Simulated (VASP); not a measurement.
Input:

```
CELL_PARAMETERS angstrom
      0.00000     2.01803     2.01803
      2.01803     0.00000     2.01803
      2.01803     2.01803     0.00000
ATOMIC_POSITIONS crystal
  Li 0.00000 0.00000 0.00000
  F  0.50000 0.50000 0.50000
```

These are PBE GGA, VASP's PBE PAW potentials (set 64) (plane waves; VASP) values and carry that method's errors. Settings: 400 eV cut-off, 9×9×9 Γ-centred mesh, Gaussian smearing of 0.010 eV, potentials Li_sv F.

Question: Give the electronic dielectric tensor ε∞ (DFPT, local fields included).

Answer: 
```
2.04  0.00  0.00
0.00  2.04  0.00
0.00  0.00  2.04
```

Question: Give the Born effective charges.

Answer: 
| atom | Z*xx | Z*yy | Z*zz | mean |
|---|---|---|---|---|
| Li1 | 1.04 | 1.04 | 1.04 | 1.04 |
| F2 | -1.04 | -1.04 | -1.04 | -1.04 |

Question: And the static tensor with the ions free?

Answer: 
```
7.41  0.00  0.00
0.00  7.41  0.00
0.00  0.00  7.41
```

Question: Which frequencies do the optical Γ-point modes have (no LO-TO splitting)?

Answer: 343 (×3) cm⁻¹.

The structure comes from a computed database's LiF entry; how it stands against other phases isn't given here. The cell was not relaxed at this level. The run is one of a series of settings (EDIFF = 1E-8, IBRION = 8, LEPSILON = .TRUE., NSW = 1 against the base run). The 400 eV cut-off is low for Li_sv, which treats the Li 1s electrons as valence, so the optical frequency and the ionic part of the static tensor may not be converged.
